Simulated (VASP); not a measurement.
# LaCr2Si2C with PBEsol + U: from relaxation to properties, part 3 of 12

What structure does LaCr2Si2C take at this level, and what are its properties? The start is a computed cell from the Materials Project.

VASP 6.6.1, plane waves and PAW; the level of theory is named at each step.

Still holding for the runs below: The k-mesh is coarse for a metal. A U on the itinerant d states of such a compound is hard to justify; it moves the bands at the Fermi level and favours large moments.

So far, largest spin moment in the PAW sphere (μB): step 2 (magnetic order: ferromagnetic) 2.60; step 3 (magnetic order: antiferromagnetic within the cell) 2.78.

## Step 4: Magnetic order: antiferromagnetic, q = (0, 0, 1/2)

Level of this step: PBEsol, DFT+U (Cr d 4 eV), spin-polarised from an antiferromagnetic start; plane waves and PAW (La, Cr_pv, Si, C) (VASP).

System of this step: LaCr2Si2C. Symmetry: P4/mmm, No. 123, tetragonal system. The conventional cell has a = 4.021 Å, b = 4.021 Å, c = 5.559 Å, α = 90.00°, β = 90.00°, γ = 90.00°. Nearest to La lie 2 C at 2.78 Å and 8 Si at 3.11 Å. Cr has 2 C at 2.01 Å and 4 Si at 2.53 Å nearest. Si has 2 Si at 2.50 to 3.06 Å and 4 Cr at 2.53 Å and 4 La at 3.11 Å nearest. Nearest to C lie 4 Cr at 2.01 Å and 2 La at 2.78 Å. Farther neighbours are not listed.

Next, a pattern with opposite moments, which needs a doubled cell; q is given in the reciprocal vectors of the primitive cell.

Input file INCAR:

```
SYSTEM = LaCr2Si2C
PREC = Accurate
ENCUT = 520
EDIFF = 1E-06
NELM = 150
ISMEAR = 0
SIGMA = 0.05
LREAL = .FALSE.
ALGO = Normal
GGA = PS
NBANDS = 65
ISPIN = 2
MAGMOM = 0 0 3 -3 3 -3 0 0 0 0 0 0
LDAU = .TRUE.
LDAUTYPE = 2
LDAUL = -1 2 -1 -1
LDAUU = 0 4 0 0
LDAUJ = 0 0 0 0
LDAUPRINT = 1
LASPH = .TRUE.
LMAXMIX = 6
AMIX = 0.2
BMIX = 1E-04
AMIX_MAG = 0.8
BMIX_MAG = 1E-04
LORBIT = 11
LWAVE = .FALSE.
LCHARG = .FALSE.
KPAR = 8
ISIF = 2
```

Input file POSCAR:

```
LaCr2Si2C
1.0
    4.0207253300      0.0000000000      0.0000000000
    0.0000000000      4.0207253300      0.0000000000
    0.0000000000      0.0000000000     11.1180459600
La Cr Si C
2 4 4 2
Direct
    0.0000000000      0.0000000000      0.0000000000
    0.0000000000      0.0000000000      0.5000000000
    0.0000000000      0.5000000000      0.2500000000
    0.0000000000      0.5000000000      0.7500000000
    0.5000000000      0.0000000000      0.2500000000
    0.5000000000      0.0000000000      0.7500000000
    0.5000000000      0.5000000000      0.3876514950
    0.5000000000      0.5000000000      0.8876514950
    0.5000000000      0.5000000000      0.1123485050
    0.5000000000      0.5000000000      0.6123485050
    0.0000000000      0.0000000000      0.2500000000
    0.0000000000      0.0000000000      0.7500000000
```

Input file KPOINTS:

```
Automatic mesh
0
Gamma
6 6 2
0 0 0
```

PAW data sets: La, Cr_pv, Si and C (PBE family, release 64).

Command:

```console
$ mpirun -np 8 vasp_std
```

The program printed:

```text
[banner, memory and clock lines left out]
running    8 mpi-ranks, on    1 nodes
 distrk:  each k-point on    1 cores,    8 groups
 distr:  one band on    1 cores,    1 groups

 POSCAR found type information on POSCAR LaCrSiC
 POSCAR found :  4 types and      12 ions
 [... a notice as in an earlier step ...]

 [... a notice as in an earlier step ...]

 LDA part: xc-table for (Slater+PW92), standard interpolation
 POSCAR, INCAR and KPOINTS ok, starting setup
 FFT: planning ... GRIDC
 FFT: planning ... GRID_SOFT
 FFT: planning ... GRID
 WAVECAR not read
 entering main loop
       N       E                     dE             d eps       ncg     rms          rms(c)
DAV:   1     0.112491290355E+04    0.11249E+04   -0.41005E+04  6137   0.201E+03
DAV:   2     0.118679287649E+03   -0.10062E+04   -0.93695E+03  5480   0.488E+02
DAV:   3    -0.761944717763E+02   -0.19487E+03   -0.18132E+03  6584   0.198E+02
DAV:   4    -0.982365788642E+02   -0.22042E+02   -0.20557E+02  9165   0.670E+01
DAV:   5    -0.100199843871E+03   -0.19633E+01   -0.18756E+01 10021   0.189E+01    0.489E+01
DAV:   6    -0.891147648425E+02    0.11085E+02   -0.21319E+02  8152   0.647E+01    0.285E+01
DAV:   7    -0.827012962517E+02    0.64135E+01   -0.77367E+01  9119   0.476E+01    0.153E+01
DAV:   8    -0.835769297219E+02   -0.87563E+00   -0.94658E+00  8888   0.150E+01    0.970E+00
DAV:   9    -0.838213453093E+02   -0.24442E+00   -0.29694E+00  7800   0.877E+00    0.503E+00
DAV:  10    -0.839443438371E+02   -0.12300E+00   -0.13017E+00  9152   0.478E+00    0.336E+00
DAV:  11    -0.839031753347E+02    0.41169E-01   -0.21602E-01  7672   0.235E+00    0.174E+00
DAV:  12    -0.839385440200E+02   -0.35369E-01   -0.18327E-01  7781   0.232E+00    0.686E-01
DAV:  13    -0.839475555908E+02   -0.90116E-02   -0.38021E-02  9448   0.955E-01    0.492E-01
DAV:  14    -0.839486151629E+02   -0.10596E-02   -0.60001E-03  8336   0.300E-01    0.380E-01
DAV:  15    -0.839490617664E+02   -0.44660E-03   -0.42386E-03  8072   0.277E-01    0.197E-01
DAV:  16    -0.839499561292E+02   -0.89436E-03   -0.11586E-03  8544   0.153E-01    0.122E-01
DAV:  17    -0.839504698508E+02   -0.51372E-03   -0.72622E-04  8184   0.138E-01    0.507E-02
DAV:  18    -0.839505383899E+02   -0.68539E-04   -0.30046E-04  9144   0.788E-02    0.343E-02
DAV:  19    -0.839505693961E+02   -0.31006E-04   -0.78384E-05  9080   0.354E-02    0.231E-02
DAV:  20    -0.839505750710E+02   -0.56749E-05   -0.24994E-05  7712   0.216E-02    0.116E-02
DAV:  21    -0.839505759910E+02   -0.91996E-06   -0.93750E-06  8792   0.151E-02
   1 F= -.83950576E+02 E0= -.83945803E+02  d E =-.954556E-02  mag=     0.0000
```

The job ended after 2.8 min (8 MPI ranks of AMD EPYC 7R43, shared host; peak memory 4.3 GiB).

From OUTCAR (step 4):

```text
  LATTYP: Found a simple tetragonal cell.
 ALAT       =     4.0207253300
 C/A-ratio  =     2.7651841515

The static configuration has the point symmetry D_4h.

 Found     20 irreducible k-points:

   k-points           NKPTS =     20   k-points in BZ     NKDIM =     20   number of bands    NBANDS=     65

   dimension x,y,z NGX =    30 NGY =   30 NGZ =   84
   dimension x,y,z NGXF=    60 NGYF=   60 NGZF=  168

   ENCUT  =  520.0 eV  38.22 Ry    6.18 a.u.   7.48  7.48 20.67*2*pi/ulx,y,z

   NELECT =      94.0000    total number of electrons

atom =   3  type =  2  l = 2

 onsite density matrix

spin component  1

  0.3713  0.0000  0.0000  0.0000  0.0000
  0.0000  0.7977  0.0000 -0.0000 -0.0000
  0.0000  0.0000  0.7007  0.0000 -0.1094
  0.0000 -0.0000  0.0000  0.7643  0.0000
  0.0000 -0.0000 -0.1094  0.0000  0.6905

spin component  2

  0.2227  0.0000 -0.0000 -0.0000 -0.0000
  0.0000  0.0847  0.0000 -0.0000  0.0000
 -0.0000  0.0000  0.1669 -0.0000  0.1094
 -0.0000 -0.0000 -0.0000  0.1659 -0.0000
 -0.0000  0.0000  0.1094 -0.0000  0.2928

 occupancies and eigenvectors

  o =  0.0847  v =  0.0000  0.0000  0.0000  0.0000  0.0000  0.0000 -1.0000 -0.0000 -0.0000  0.0000      0.0000  0.0000  0.0000  0.0000  0.0000  0.0000  0.0000  0.0000  0.0000  0.0000
  o =  0.1037  v =  0.0000  0.0000  0.0000  0.0000  0.0000  0.0000 -0.0000  0.8656 -0.0000 -0.5006      0.0000  0.0000  0.0000  0.0000  0.0000  0.0000  0.0000  0.0000  0.0000  0.0000
  o =  0.1659  v =  0.0000  0.0000  0.0000  0.0000  0.0000  0.0000  0.0000  0.0000 -1.0000 -0.0000      0.0000  0.0000  0.0000  0.0000  0.0000  0.0000  0.0000  0.0000  0.0000  0.0000
  o =  0.2227  v =  0.0000  0.0000  0.0000  0.0000  0.0000  1.0000  0.0000  0.0000  0.0000  0.0000      0.0000  0.0000  0.0000  0.0000  0.0000  0.0000  0.0000  0.0000  0.0000  0.0000
  o =  0.3561  v =  0.0000  0.0000  0.0000  0.0000  0.0000  0.0000  0.0000 -0.5006 -0.0000 -0.8656      0.0000  0.0000  0.0000  0.0000  0.0000  0.0000  0.0000  0.0000  0.0000  0.0000
  o =  0.3713  v =  1.0000  0.0000  0.0000  0.0000  0.0000  0.0000  0.0000  0.0000  0.0000  0.0000      0.0000  0.0000  0.0000  0.0000  0.0000  0.0000  0.0000  0.0000  0.0000  0.0000
  o =  0.5860  v =  0.0000  0.0000 -0.6904  0.0000 -0.7234  0.0000  0.0000  0.0000  0.0000  0.0000      0.0000  0.0000  0.0000  0.0000  0.0000  0.0000  0.0000  0.0000  0.0000  0.0000
  o =  0.7643  v =  0.0000 -0.0000 -0.0000 -1.0000  0.0000  0.0000  0.0000  0.0000  0.0000  0.0000      0.0000  0.0000  0.0000  0.0000  0.0000  0.0000  0.0000  0.0000  0.0000  0.0000
  o =  0.7977  v =  0.0000  1.0000  0.0000 -0.0000 -0.0000  0.0000  0.0000  0.0000  0.0000  0.0000      0.0000  0.0000  0.0000  0.0000  0.0000  0.0000  0.0000  0.0000  0.0000  0.0000
  o =  0.8051  v =  0.0000  0.0000 -0.7234 -0.0000  0.6904  0.0000  0.0000  0.0000  0.0000  0.0000      0.0000  0.0000  0.0000  0.0000  0.0000  0.0000  0.0000  0.0000  0.0000  0.0000

atom =   4  type =  2  l = 2

 onsite density matrix

spin component  1

  0.2227 -0.0000 -0.0000  0.0000 -0.0000
 -0.0000  0.0847 -0.0000  0.0000  0.0000
 -0.0000 -0.0000  0.1669 -0.0000  0.1094
  0.0000  0.0000 -0.0000  0.1659 -0.0000
 -0.0000  0.0000  0.1094 -0.0000  0.2928

spin component  2

  0.3713  0.0000  0.0000 -0.0000  0.0000
  0.0000  0.7977  0.0000 -0.0000 -0.0000
  0.0000  0.0000  0.7007  0.0000 -0.1094
 -0.0000 -0.0000  0.0000  0.7643  0.0000
  0.0000 -0.0000 -0.1094  0.0000  0.6905

 occupancies and eigenvectors

  o =  0.0847  v =  0.0000 -1.0000  0.0000  0.0000 -0.0000  0.0000  0.0000  0.0000  0.0000  0.0000      0.0000  0.0000  0.0000  0.0000  0.0000  0.0000  0.0000  0.0000  0.0000  0.0000
  o =  0.1037  v =  0.0000  0.0000  0.8656  0.0000 -0.5006  0.0000  0.0000  0.0000  0.0000  0.0000      0.0000  0.0000  0.0000  0.0000  0.0000  0.0000  0.0000  0.0000  0.0000  0.0000
  o =  0.1659  v =  0.0000  0.0000 -0.0000  1.0000  0.0000  0.0000  0.0000  0.0000  0.0000  0.0000      0.0000  0.0000  0.0000  0.0000  0.0000  0.0000  0.0000  0.0000  0.0000  0.0000
  o =  0.2227  v =  1.0000  0.0000  0.0000  0.0000  0.0000  0.0000  0.0000  0.0000  0.0000  0.0000      0.0000  0.0000  0.0000  0.0000  0.0000  0.0000  0.0000  0.0000  0.0000  0.0000
  o =  0.3561  v =  0.0000  0.0000  0.5006 -0.0000  0.8656  0.0000  0.0000  0.0000  0.0000  0.0000      0.0000  0.0000  0.0000  0.0000  0.0000  0.0000  0.0000  0.0000  0.0000  0.0000
  o =  0.3713  v =  0.0000  0.0000  0.0000  0.0000  0.0000  1.0000  0.0000  0.0000  0.0000  0.0000      0.0000  0.0000  0.0000  0.0000  0.0000  0.0000  0.0000  0.0000  0.0000  0.0000
  o =  0.5860  v =  0.0000  0.0000  0.0000  0.0000  0.0000  0.0000  0.0000 -0.6904  0.0000 -0.7234      0.0000  0.0000  0.0000  0.0000  0.0000  0.0000  0.0000  0.0000  0.0000  0.0000
  o =  0.7643  v =  0.0000  0.0000  0.0000  0.0000  0.0000  0.0000 -0.0000  0.0000  1.0000  0.0000      0.0000  0.0000  0.0000  0.0000  0.0000  0.0000  0.0000  0.0000  0.0000  0.0000
  o =  0.7977  v =  0.0000  0.0000  0.0000  0.0000  0.0000  0.0000 -1.0000  0.0000 -0.0000 -0.0000      0.0000  0.0000  0.0000  0.0000  0.0000  0.0000  0.0000  0.0000  0.0000  0.0000
  o =  0.8051  v =  0.0000  0.0000  0.0000  0.0000  0.0000  0.0000 -0.0000 -0.7234  0.0000  0.6904      0.0000  0.0000  0.0000  0.0000  0.0000  0.0000  0.0000  0.0000  0.0000  0.0000

atom =   5  type =  2  l = 2

 onsite density matrix

spin component  1

[...]
o =  0.7643  v =  0.0000  0.0000  0.0000  0.0000  0.0000  0.0000 -1.0000  0.0000 -0.0000  0.0000      0.0000  0.0000  0.0000  0.0000  0.0000  0.0000  0.0000  0.0000  0.0000  0.0000
  o =  0.7977  v =  0.0000  0.0000  0.0000  0.0000  0.0000  0.0000 -0.0000  0.0000  1.0000  0.0000      0.0000  0.0000  0.0000  0.0000  0.0000  0.0000  0.0000  0.0000  0.0000  0.0000
  o =  0.8051  v =  0.0000  0.0000  0.0000  0.0000  0.0000  0.0000  0.0000  0.7234 -0.0000  0.6904      0.0000  0.0000  0.0000  0.0000  0.0000  0.0000  0.0000  0.0000  0.0000  0.0000

 E-fermi :   9.8792

 spin component 1
 k-point     1 :       0.0000    0.0000    0.0000
  band No.  band energies     occupation
    ...
     43       8.7776      1.00000
     44       8.8637      1.00000
     45       8.8963      1.00000
     46       9.1372      1.00000
     47       9.3911      1.00000
     48      10.1050      0.00000
     49      10.1050      0.00000
     50      10.5183      0.00000
     51      10.6441      0.00000
     52      11.0974      0.00000
    ...

 k-point     2 :       0.1667    0.0000    0.0000
  band No.  band energies     occupation
    ...
     43       8.4281      1.00000
     44       8.6620      1.00000
     45       8.8205      1.00000
     46       9.3718      1.00000
     47       9.4924      1.00000
     48       9.9915      0.00075
     49      10.2405      0.00000
     50      10.4385      0.00000
     51      10.5608      0.00000
     52      10.7283      0.00000
    ...

 k-point     3 :       0.3333    0.0000    0.0000
  band No.  band energies     occupation
    ...
     43       7.9541      1.00000
     44       7.9549      1.00000
     45       8.7881      1.00000
     46       9.4533      1.00000
     47       9.8326      0.90642
     48      10.1963      0.00000
     49      10.2084      0.00000
     50      10.2675      0.00000
     51      10.3084      0.00000
     52      11.0399      0.00000
    ...

 k-point     4 :       0.5000    0.0000    0.0000
  band No.  band energies     occupation
    ...
     44       7.8533      1.00000
     45       9.4787      1.00000
     46       9.5082      1.00000
     47       9.5794      1.00000
     48       9.7797      0.99756
     49       9.8897      0.38388
     50      10.5712      0.00000
     51      10.5965      0.00000
     52      10.7078      0.00000
     53      11.2312      0.00000
    ...

  Total        2.9212660      2.9212660      1.8695916      0.0000000      0.0000000     -0.0000000
  in kB       26.0402058     26.0402058     16.6655652      0.0000000      0.0000000     -0.0000000
  external PRESSURE =      22.9153256 kB  Pullay stress =       0.0000000 kB

  energy-cutoff  :      520.00
  volume of cell :      179.74
      direct lattice vectors                 reciprocal lattice vectors
     4.020725330  0.000000000  0.000000000     0.248711344  0.000000000  0.000000000
     0.000000000  4.020725330  0.000000000     0.000000000  0.248711344  0.000000000
     0.000000000  0.000000000 11.118045960     0.000000000  0.000000000  0.089943863

 POSITION                                       TOTAL-FORCE (eV/Angst)
 -----------------------------------------------------------------------------------
      0.00000      0.00000      0.00000        -0.000000     -0.000000     -0.000000
      0.00000      0.00000      5.55902        -0.000000     -0.000000     -0.000000
      0.00000      2.01036      2.77951         0.000000     -0.000000     -0.000000
      0.00000      2.01036      8.33853         0.000000     -0.000000     -0.000000
      2.01036      0.00000      2.77951        -0.000000     -0.000000     -0.000000
      2.01036      0.00000      8.33853        -0.000000     -0.000000     -0.000000
      2.01036      2.01036      4.30993         0.000000      0.000000      0.298688
      2.01036      2.01036      9.86895         0.000000      0.000000      0.298688
      2.01036      2.01036      1.24910        -0.000000      0.000000     -0.298688
      2.01036      2.01036      6.80812        -0.000000      0.000000     -0.298688
      0.00000      0.00000      2.77951         0.000000     -0.000000     -0.000000
      0.00000      0.00000      8.33853         0.000000     -0.000000     -0.000000
 -----------------------------------------------------------------------------------
    total drift:                                0.000000     -0.000000      0.000000

  FREE ENERGIE OF THE ION-ELECTRON SYSTEM (eV)
  ---------------------------------------------------
  free  energy   TOTEN  =       -83.9505759910 eV

  energy  without entropy=      -83.9410304285  energy(sigma->0) =      -83.94580321

 total charge
# of ion       s       p       d       f       tot
--------------------------------------------------
    1        2.034   5.634   0.836   0.167   8.672
    2        2.034   5.634   0.836   0.167   8.672
    3        0.332   6.390   4.223   0.000  10.945
    4        0.332   6.390   4.223   0.000  10.945
    5        0.332   6.390   4.223   0.000  10.945
    6        0.332   6.390   4.223   0.000  10.945
    7        0.777   0.902   0.000   0.000   1.679
    8        0.777   0.902   0.000   0.000   1.679
    9        0.777   0.902   0.000   0.000   1.679
   10        0.777   0.902   0.000   0.000   1.679
   11        0.893   1.458   0.000   0.000   2.351
   12        0.893   1.458   0.000   0.000   2.351
--------------------------------------------------
tot         10.291  43.350  18.564   0.333  72.539

 magnetization (x)
# of ion       s       p       d       f       tot
--------------------------------------------------
    1        0.000   0.000   0.000   0.000   0.000
    2        0.000   0.000   0.000   0.000   0.000
    3        0.013   0.025   2.384   0.000   2.422
    4       -0.013  -0.025  -2.384   0.000  -2.422
    5        0.013   0.025   2.384   0.000   2.422
    6       -0.013  -0.025  -2.384   0.000  -2.422
    7       -0.021  -0.097   0.000   0.000  -0.118
    8        0.021   0.097   0.000   0.000   0.118
    9       -0.021  -0.097   0.000   0.000  -0.118
   10        0.021   0.097   0.000   0.000   0.118
   11       -0.031  -0.259   0.000   0.000  -0.291
   12        0.031   0.259   0.000   0.000   0.291
--------------------------------------------------
tot          0.000   0.000   0.000   0.000   0.000

[... 1 part as in an earlier step ...]

[... 6 further parts left out ...]
```

At this level the cell is under a pressure of 2.3 GPa, so at these settings it is away from equilibrium.

This step gave:

- SCF cycles: 21
- electrons: 94
- bands: 65
- irreducible k-points: 20
- free energy (TOTEN): -83.9506 eV
- energy at zero smearing: -83.9458 eV
- Fermi energy: 9.879 eV
- pressure: 2.292 GPa

Spin moment in the PAW sphere by atom:

| atom | spin moment in the PAW sphere (μB) |
| --- | --- |
| La1 | 0.00 |
| La2 | 0.00 |
| Cr3 | 2.42 |
| Cr4 | -2.42 |
| Cr5 | 2.42 |
| Cr6 | -2.42 |
| Si7 | -0.12 |
| Si8 | 0.12 |
| Si9 | -0.12 |
| Si10 | 0.12 |
| C11 | -0.29 |
| C12 | 0.29 |

Force by atom:

| atom | x (eV/Å) | y (eV/Å) | z (eV/Å) | size |
| --- | --- | --- | --- | --- |
| La1 | 0.000 | 0.000 | 0.000 | 0.000 |
| La2 | 0.000 | 0.000 | 0.000 | 0.000 |
| Cr3 | 0.000 | 0.000 | 0.000 | 0.000 |
| Cr4 | 0.000 | 0.000 | 0.000 | 0.000 |
| Cr5 | 0.000 | 0.000 | 0.000 | 0.000 |
| Cr6 | 0.000 | 0.000 | 0.000 | 0.000 |
| Si7 | 0.000 | 0.000 | 0.299 | 0.299 |
| Si8 | 0.000 | 0.000 | 0.299 | 0.299 |
| Si9 | 0.000 | 0.000 | -0.299 | 0.299 |
| Si10 | 0.000 | 0.000 | -0.299 | 0.299 |
| C11 | 0.000 | 0.000 | 0.000 | 0.000 |
| C12 | 0.000 | 0.000 | 0.000 | 0.000 |

The energy lies +14.0 meV an atom from the first pattern. The run ends antiferromagnetic with a largest moment of 2.42 μB, and the mesh shows no gap.

(Part 3 of 12 ends here.)

[Lines on the potential files, build, host, timing and source positions are cut from VASP's logs without a mark.]

[Logs are printed without paths, hosts, clocks, repeated set-up lines and the standing remarks that a program may print on its own settings, such as how far it seeks lower states.]

[Hosts, paths, dates, database ids (printed as entryN), source tags and the programs' standing remarks are cut or masked in the printed files.]

[A measured line is paired with the nearest computed mode of its activity, which favours agreement.]

[In band tables of VASP the shares of atoms and orbitals are scaled to a sum of 1 inside the atoms' spheres.]
